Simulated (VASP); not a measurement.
An input for Quantum ESPRESSO's pw.x (written as the equivalent of a VASP run, and not itself run):

```
&CONTROL
  calculation = 'vc-relax'
  pseudo_dir = './pseudo'
  outdir = './out'
  tprnfor = .true.
  tstress = .true.
  nstep = 30
  forc_conv_thr = 0.00039
/
&SYSTEM
  ibrav = 0
  nat = 3
  ntyp = 2
  ecutwfc = 76
  occupations = 'smearing'
  smearing = 'methfessel-paxton'
  degauss = 0.00735
  input_dft = 'revpbe'
/
&ELECTRONS
  conv_thr = 7.3e-09
  electron_maxstep = 100
/
&IONS
/
&CELL
  cell_dofree = 'shape'
/
ATOMIC_SPECIES
  Al 26.982 Al.upf
  B 10.810 B.upf
CELL_PARAMETERS angstrom
     1.5093297   -2.6142353    0.0000000
     1.5093297    2.6142353    0.0000000
     0.0000000    0.0000000    3.3083256
ATOMIC_POSITIONS crystal
  Al   1.0000000  0.0000000  0.0000000
  B    0.3333330  0.6666670  0.5000000
  B    0.6666670  0.3333330  0.5000000
K_POINTS automatic
  12 12 9 0 0 0
```

Task: Write the VASP files for the same calculation (revPBE).

Result: One answer among several that fit: 
KPOINTS:
```
Automatic mesh
0
G
 12 12 9
0 0 0
```

POSCAR:
```
AlB2
1.0
  1.5093297419  -2.6142353289   0.0000000000
  1.5093297419   2.6142353289   0.0000000000
  0.0000000000   0.0000000000   3.3083255691
Al B
1 2
Cart
  1.5093297419  -2.6142353289   0.0000000000
  1.5093297419   0.8714135191   1.6541627845
  1.5093297419  -0.8714135191   1.6541627845
```

INCAR:
```
SYSTEM = AlB2
PREC = Accurate; ENCUT = 520; LREAL = F
LASPH = T
EDIFF = 1E-7; NELM = 100; ALGO = Normal
ISMEAR = 1; SIGMA = 0.1
GGA = RE
IBRION = 2; NSW = 30; ISIF = 4
EDIFFG = -0.01
LWAVE = F; LCHARG = F
```

POTCAR, in this order: Al B (PBE.64 set). Program: vasp_std.

What does not carry over: the potentials are each code's own (VASP's PAW set, PseudoDojo norm-conserving files in pw.x), so ENCUT and ecutwfc are chosen apart and not converted; conv_thr bounds pw.x's estimated SCF error, while EDIFF bounds the energy change between steps; forc_conv_thr acts on force components and is met together with etot_conv_thr.

The compound is AlB2 in the AlB2 type structure. It was relaxed first.
